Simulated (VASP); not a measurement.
Computed with PBEsol GGA, VASP's PBE PAW potentials (set 64) (plane waves; VASP).

A VASP calculation is set up with these files.

**POSCAR**
```
ZrB2
1.0
  1.5433446147  -2.6731518169   0.0000000000
  1.5433446147   2.6731518169   0.0000000000
  0.0000000000   0.0000000000   3.4205165086
Zr B
1 2
Cart
  0.0000000000   0.0000000000   0.0000000000
  1.5433446147   0.8910523877   1.7102582543
  1.5433446147  -0.8910523877   1.7102582543
```

### KPOINTS
```
K-points
0
gamma
 11 11 9
```

**INCAR**
```
ALGO = Normal
EDIFF = 1E-6
EDIFFG = -0.02
ENCUT = 620
GGA = PS
IBRION = 2
ISIF = 3
ISMEAR = 1
LASPH = .True.
LCHARG = .False.
LMAXMIX = 4
LREAL = .False.
LWAVE = .False.
NELM = 100
NSW = 40
PREC = Accurate
PSTRESS = 200
SIGMA = 0.1
SYSTEM = ZrB2
```

POTCAR, in this order: Zr_sv B (PBE.64 set). Program: vasp_std.

Q: Predict the energy per atom (σ→0, without the PV term) and band gap (on the k-mesh).

A: 
```json
{
  "energy per atom (σ→0)": "-8.762 eV/atom",
  "band gap (on the k-mesh)": "none (metal, semimetal or under 0.01 eV)"
}
```

File OSZICAR:
```
...
DAV:   6    -0.263447537098E+02    0.26100E+01   -0.70952E+00  2521   0.203E+01    0.115E+01
DAV:   7    -0.262900150231E+02    0.54739E-01   -0.97351E-01  3144   0.676E+00    0.371E+00
DAV:   8    -0.262902597535E+02   -0.24473E-03   -0.13397E-01  2500   0.354E+00    0.837E-01
DAV:   9    -0.262862179190E+02    0.40418E-02   -0.21903E-02  2556   0.131E+00    0.152E-01
DAV:  10    -0.262861305150E+02    0.87404E-04   -0.91126E-04  2615   0.291E-01    0.446E-02
DAV:  11    -0.262861356206E+02   -0.51056E-05   -0.29502E-05  2786   0.602E-02    0.174E-02
DAV:  12    -0.262861348225E+02    0.79812E-06   -0.29206E-06  2131   0.192E-02
   1 F= -.22763013E+02 E0= -.22762992E+02  d E =-.227630E+02
```

The compound is ZrB2 in the AlB2 type structure. It was relaxed first under an external pressure of 20 GPa. With PSTRESS set, F and E0 in the last line of OSZICAR include the PV term, while the energies in the DAV lines don't.
